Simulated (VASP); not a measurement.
All values below come from PBEsol GGA, VASP's PBE PAW potentials (set 64) (plane waves; VASP 6.6.1).

VASP input:

### POSCAR
```
Yb
1
    0.0000000000     2.7400000000     2.7400000000
    2.7400000000     0.0000000000     2.7400000000
    2.7400000000     2.7400000000     0.0000000000
Yb
1
Direct
  0.0000000000   0.0000000000   0.0000000000
```

### KPOINTS
```
Automatic mesh
0
Gamma
10 10 10
0 0 0
```

### INCAR
```
! general
SYSTEM  = Yb
PREC    = Accurate
ENCUT   = 520   ! plane-wave cut-off (eV)
LREAL   = .FALSE.   ! projection in real space or not
LASPH   = .TRUE.   ! aspherical one-centre terms

! electronic loop
EDIFF   = 1E-6   ! SCF stop (eV)
NELM    = 100
ALGO    = Normal   ! blocked Davidson
LMAXMIX = 6   ! l cut-off of mixed one-centre charges

! smearing
ISMEAR  = 1   ! Methfessel-Paxton
SIGMA   = 0.1

! functional
GGA     = PS   ! PBEsol

! ions
IBRION  = 2
NSW     = 60
ISIF    = 3   ! ions, shape and volume
EDIFFG  = -0.01   ! ionic stop

! output
LWAVE   = .FALSE.
LCHARG  = .FALSE.
```

POTCAR, in this order: Yb_2 (PBE.64 set). Program: vasp_std.

### Question
What will the output report for the number of irreducible k-points (NKPTS), largest plane-wave count, number of space-group operations, FFT grid (NGX, NGY, NGZ)?

### Answer

```
Item                                           Value
--------------------------------------  ------------
number of irreducible k-points (NKPTS)            47
largest plane-wave count                        1122
number of space-group operations                  48
FFT grid (NGX, NGY, NGZ)                30 × 30 × 30
```

The compound is Yb in the fcc structure. This run relaxes it. Symmetry was kept, so distortions that lower it aren't found. The 4f electrons are frozen in the core of the lanthanide potential, so the filled 4f levels of divalent Yb are missing from the bands.
